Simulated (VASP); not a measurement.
All values below come from PBE GGA, VASP's PBE PAW potentials (set 64) (plane waves; VASP).

VASP input:

### INCAR
```
PREC  =  Accurate
LASPH  =  T   # aspherical one-centre terms
ALGO  =  Normal   # blocked Davidson
LCHARG  =  F
ENCUT  =  620
GGA  =  PE
LREAL  =  F
NELM  =  100   # most electronic steps
SIGMA  =  0.05
LMAXMIX  =  4   # l cut-off of mixed one-centre charges
IBRION  =  2
SYSTEM  =  BaZrO3
NSW  =  40   # most ionic steps
EDIFFG  =  -0.02   # ionic stop
ISMEAR  =  0   # Gaussian
EDIFF  =  1E-6
ISIF  =  3   # ions, shape and volume
LWAVE  =  F
```

KPOINTS:
```
kpoints
0
G
5 5 5
```

POSCAR:
```
BaZrO3
1
    4.2365739824     0.0000000000     0.0000000000
    0.0000000000     4.2365739824     0.0000000000
    0.0000000000     0.0000000000     4.2365739824
Ba Zr O
1 1 3
Direct
  0.0000000000   0.0000000000   0.0000000000
  0.5000000000   0.5000000000   0.5000000000
  0.5000000000   0.0000000000   0.5000000000
  0.0000000000   0.5000000000   0.5000000000
  0.5000000000   0.5000000000   0.0000000000
```

POTCAR, in this order: Ba_sv Zr_sv O (PBE.64 set). Program: vasp_std.

Output of the run:

### OSZICAR
```
       N       E                     dE             d eps       ncg     rms          rms(c)
DAV:   1     0.357583912341E+03    0.35758E+03   -0.24304E+04   480   0.186E+03
DAV:   2    -0.262709168096E+02   -0.38385E+03   -0.37505E+03   624   0.412E+02
DAV:   3    -0.487757928206E+02   -0.22505E+02   -0.22486E+02   776   0.101E+02
DAV:   4    -0.493765331484E+02   -0.60074E+00   -0.60055E+00   664   0.134E+01
DAV:   5    -0.493967879607E+02   -0.20255E-01   -0.20254E-01   704   0.154E+00    0.285E+01
DAV:   6    -0.417880297841E+02    0.76088E+01   -0.48600E+01   600   0.443E+01    0.127E+01
DAV:   7    -0.417514538223E+02    0.36576E-01   -0.37146E+00   712   0.110E+01    0.737E+00
DAV:   8    -0.417333950380E+02    0.18059E-01   -0.37983E-01   632   0.491E+00    0.704E-01
DAV:   9    -0.417319578265E+02    0.14372E-02   -0.63760E-02   704   0.150E+00    0.484E-01
DAV:  10    -0.417340035081E+02   -0.20457E-02   -0.19125E-02   664   0.123E+00    0.280E-01
DAV:  11    -0.417334781810E+02    0.52533E-03   -0.29193E-03   624   0.470E-01    0.389E-02
DAV:  12    -0.417335405674E+02   -0.62386E-04   -0.19651E-04   592   0.111E-01    0.347E-02
DAV:  13    -0.417335426543E+02   -0.20870E-05   -0.36875E-05   760   0.435E-02    0.625E-03
DAV:  14    -0.417335433361E+02   -0.68181E-06   -0.36351E-06   584   0.158E-02
   1 F= -.41733543E+02 E0= -.41733543E+02  d E =-.417335E+02
       N       E                     dE             d eps       ncg     rms          rms(c)
DAV:   1    -0.417363636427E+02   -0.28210E-02   -0.89940E-02   544   0.256E+00    0.553E-01
DAV:   2    -0.417340020280E+02    0.23616E-02   -0.11386E-02   608   0.691E-01    0.206E-01
DAV:   3    -0.417335121331E+02    0.48989E-03   -0.15226E-03   696   0.294E-01    0.525E-02
DAV:   4    -0.417334818608E+02    0.30272E-04   -0.44511E-04   776   0.113E-01    0.404E-02
DAV:   5    -0.417335016907E+02   -0.19830E-04   -0.20729E-05   672   0.267E-02    0.221E-02
DAV:   6    -0.417335197723E+02   -0.18082E-04   -0.29524E-05   768   0.295E-02    0.418E-03
DAV:   7    -0.417335212092E+02   -0.14369E-05   -0.25480E-06   472   0.912E-03    0.205E-03
DAV:   8    -0.417335219044E+02   -0.69514E-06   -0.50223E-07   320   0.529E-03
   2 F= -.41733522E+02 E0= -.41733522E+02  d E =0.214317E-04
       N       E                     dE             d eps       ncg     rms          rms(c)
DAV:   1    -0.417344106214E+02   -0.88941E-03   -0.24412E-02   528   0.133E+00    0.288E-01
DAV:   2    -0.417337778827E+02    0.63274E-03   -0.30856E-03   584   0.360E-01    0.107E-01
DAV:   3    -0.417336476772E+02    0.13021E-03   -0.40914E-04   696   0.153E-01    0.274E-02
DAV:   4    -0.417336367362E+02    0.10941E-04   -0.12065E-04   792   0.595E-02    0.213E-02
DAV:   5    -0.417336386136E+02   -0.18774E-05   -0.54617E-06   600   0.139E-02    0.115E-02
DAV:   6    -0.417336382602E+02    0.35340E-06   -0.80108E-06   704   0.154E-02
   3 F= -.41733638E+02 E0= -.41733638E+02  d E =-.949241E-04
```

### OUTCAR
```
------------------------ aborting loop because EDIFF is reached ----------------------------------------
  FORCE on cell =-STRESS in cart. coord.  units (eV):
  Direction    XX          YY          ZZ          XY          YZ          ZX
  --------------------------------------------------------------------------------------
  Total       -0.0001487     -0.0001487     -0.0001487      0.0000000      0.0000000     -0.0000000
  in kB       -0.0031382     -0.0031382     -0.0031382      0.0000000      0.0000000     -0.0000000
  external PRESSURE =      -0.0031382 kB  Pullay stress =       0.0000000 kB
  volume of cell :       75.92
      direct lattice vectors                 reciprocal lattice vectors
     4.234251599 -0.000000000 -0.000000000     0.236169244 -0.000000000 -0.000000000
     0.000000000  4.234251599  0.000000000     0.000000000  0.236169244 -0.000000000
     0.000000000  0.000000000  4.234251599     0.000000000 -0.000000000  0.236169244
 POSITION                                       TOTAL-FORCE (eV/Angst)
 -----------------------------------------------------------------------------------
      0.00000      0.00000      0.00000        -0.000000     -0.000000      0.000000
      2.11713      2.11713      2.11713         0.000000     -0.000000      0.000000
      2.11713      0.00000      2.11713        -0.000000      0.000000      0.000000
      0.00000      2.11713      2.11713         0.000000     -0.000000      0.000000
      2.11713      2.11713     -0.00000        -0.000000     -0.000000      0.000000
 -----------------------------------------------------------------------------------
    total drift:                                0.000000      0.000000      0.000000
  FREE ENERGIE OF THE ION-ELECTRON SYSTEM (eV)
  ---------------------------------------------------
  free  energy   TOTEN  =       -41.7336382602 eV

  energy  without entropy=      -41.7336382602  energy(sigma->0) =      -41.73363826

 reached required accuracy - stopping structural energy minimisation
```
(Selected blocks of OUTCAR.)

CONTCAR:
```
BaZrO3
   1.00000000000000
     4.2342515985387577   -0.0000000000000000   -0.0000000000000000
     0.0000000000000000    4.2342515985387577    0.0000000000000000
     0.0000000000000000    0.0000000000000000    4.2342515985387577
  Ba              Zr              O
     1     1     3
Direct
     0.0000000000000000    0.0000000000000000    0.0000000000000000
     0.5000000000000000    0.5000000000000000    0.5000000000000000
     0.5000000000000000    0.0000000000000000    0.5000000000000000
     0.0000000000000000    0.5000000000000000    0.5000000000000000
     0.5000000000000000    0.5000000000000000    0.0000000000000000
```

### OUTCAR
```
 val. band max:        3.4728928092   @ k =   0.4000   0.4000   0.4000

 cond. band min:       6.6938316546   @ k =   0.0000   0.0000   0.0000


 Fermi energy:         3.7610549191

 k-point     1 :       0.0000    0.0000    0.0000
  band No.  band energies     occupation
      1     -43.6392      2.00000
      2     -21.8369      2.00000
      3     -21.7599      2.00000
      4     -21.7599      2.00000
      5     -21.7599      2.00000
      6     -12.7449      2.00000
      7     -12.4466      2.00000
      8     -12.4466      2.00000
      9      -6.9684      2.00000
     10      -6.9684      2.00000
     11      -6.9684      2.00000
     12       2.0787      2.00000
     13       2.0787      2.00000
     14       2.0787      2.00000
     15       2.6313      2.00000
     16       2.6313      2.00000
     17       2.6313      2.00000
     18       3.3165      2.00000
     19       3.3165      2.00000
     20       3.3165      2.00000
     21       6.6938      0.00000
     22       6.6938      0.00000
     23       6.6938      0.00000
     24       8.1877      0.00000

 k-point     2 :       0.2000    0.0000    0.0000
  band No.  band energies     occupation
      1     -43.6382      2.00000
      2     -21.9483      2.00000
      3     -21.7579      2.00000
      4     -21.7579      2.00000
      5     -21.7061      2.00000
      6     -12.7557      2.00000
      7     -12.4392      2.00000
      8     -12.2094      2.00000
      9      -6.9469      2.00000
     10      -6.9469      2.00000
     11      -6.9084      2.00000
     12       1.4497      2.00000
     13       1.9681      2.00000
     14       1.9681      2.00000
     15       2.3104      2.00000
     16       2.3104      2.00000
     17       2.3765      2.00000
     18       2.5312      2.00000
     19       3.2026      2.00000
     20       3.2026      2.00000
     21       6.8216      0.00000
     22       7.4891      0.00000
     23       7.4891      0.00000
     24       8.7567      0.00000
...
```

Unless said otherwise, spin-orbit coupling is left out, though it shifts the bands of the heavy elements here.

The compound is BaZrO3 in the cubic perovskite structure. This run relaxes it. The band edges printed are those on the 5×5×5 mesh, which leaves out the zone corner R (0.5, 0.5, 0.5), where the true valence band maximum lies. Symmetry was kept, so distortions that lower it aren't found.
